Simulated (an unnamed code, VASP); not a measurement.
## Two plane-wave programs on MoWSeS3 (an interface model)

File POSCAR:

```
MoWSeS3
1.0
    3.1489957537      0.0000000000      0.0000000000
   -1.5744978769      2.7271103191      0.0000000000
    0.0000000000      0.0000000000     24.5200000000
S Mo W Se
3 1 1 1
Direct
    0.6666666667      0.3333333333      0.3156778734
    0.6666666667      0.3333333333      0.4420952737
    0.0000000000      0.0000000000      0.5529830092
    0.3333333333      0.6666666667      0.3790199389
    0.3333333333      0.6666666667      0.6160451798
    0.0000000000      0.0000000000      0.6864299484
```

Contents of INCAR.step1:

```
SYSTEM = MoWSeS3
PREC = Accurate
ENCUT = 520
EDIFF = 1E-5
ISMEAR = 0
SIGMA = 0.04
LREAL = .FALSE.
LASPH = .TRUE.
NELM = 100
ALGO = Normal
ISIF = 2
LWAVE = .TRUE.
LCHARG = .FALSE.
LDIPOL = .TRUE.
IDIPOL = 3
DIPOL = 0.5 0.5 0.499
GGA = PE
NBANDS = 35
```

The input INCAR.step2:

```
SYSTEM = MoWSeS3
PREC = Accurate
ENCUT = 520
EDIFF = 1E-6
ISMEAR = 0
SIGMA = 0.04
LREAL = .FALSE.
LASPH = .TRUE.
NELM = 100
ALGO = Normal
ISIF = 2
LWAVE = .FALSE.
LCHARG = .FALSE.
LDIPOL = .TRUE.
IDIPOL = 3
DIPOL = 0.5 0.5 0.499
GGA = PE
LHFCALC = .TRUE.
HFSCREEN = 0.2079
PRECFOCK = Fast
ISTART = 1
NBANDS = 35
```

Contents of KPOINTS:

```
regular mesh
0
G
  6 6 1
  0 0 0
```

Input for the unnamed code:

```yaml
crystal:
  lattice:
    - [3.1489957537, 0.0, 0.0]
    - [-1.5744978769, 2.7271103191, 0.0]
    - [0.0, 0.0, 24.52]
  atoms:
    - { symbol: S, position: [0.6666666667, 0.3333333333, 0.3156778734] }
    - { symbol: Mo, position: [0.3333333333, 0.6666666667, 0.3790199389] }
    - { symbol: S, position: [0.6666666667, 0.3333333333, 0.4420952737] }
    - { symbol: S, position: [0.0, 0.0, 0.5529830092] }
    - { symbol: W, position: [0.3333333333, 0.6666666667, 0.6160451798] }
    - { symbol: Se, position: [0.0, 0.0, 0.6864299484] }
basis:
  ecutwfc: 420
kpoints:
  mp_grid: { grid: [6, 6, 1] }
hamiltonian:
  xc: hse06
scf:
  occupations: { method: gaussian, width: 0.04 }
  n_extra_bands: 8
  max_iter: 160
output:
  eigenvalues: true
  write_density: true
  write_potential: true
  elf: true
  volumetric_format: npy
efield:
  axis: 3
  dipole_correction: true
```

Alike in both runs: task single point; functional HSE06; k mesh 6 × 6 × 1; occupations gaussian, width 0.04 eV; no spin polarisation.

```csv
,VASP,unnamed code
version,VASP 6.6.1,unnamed code
potentials or method,"VASP PAW PBE potentials, release 64 (S, Mo_sv, W_sv, Se)","scalar-relativistic, plane waves, PAW"
plane-wave cutoff (eV),520,420
valence electrons in the cell,52,62
```

|  | VASP | unnamed code | unnamed code less VASP |
| --- | --- | --- | --- |
| gap on the k mesh at the Fermi level (eV) | 1.39 | 1.36 | -0.025 |
| least direct gap on the mesh (eV) | 2.02 | 2.01 | -0.004 |

With one functional, cell and mesh, what is left measures potentials, basis and numerics. The two sets of potentials don't hold the same shells in valence. The unnamed code warned: «xc_potential_rough_in_thin_density».

Caveats: spin-orbit coupling is left out, which moves the levels of the heavy elements.

Run times:

|  | unnamed code | VASP |
| --- | --- | --- |
| wall time | 56 s | not given |
| run on | 2 threads | 1 core |
| processor | Arm Neoverse V2 | Intel Xeon Platinum 8488C (Sapphire Rapids) |
| launch command | `dft run input.yaml --threads 2 --pin off --max-ram 5120MiB --backend cpu --events-out ev --progress --plain --runs-dir out` | `mpirun -np 1 vasp_std > vasp.out` |

Each run was timed once on a shared host, so it is rough. A time includes anything else that the run computed. The unnamed code was a development build. These times show the scale of the cost.
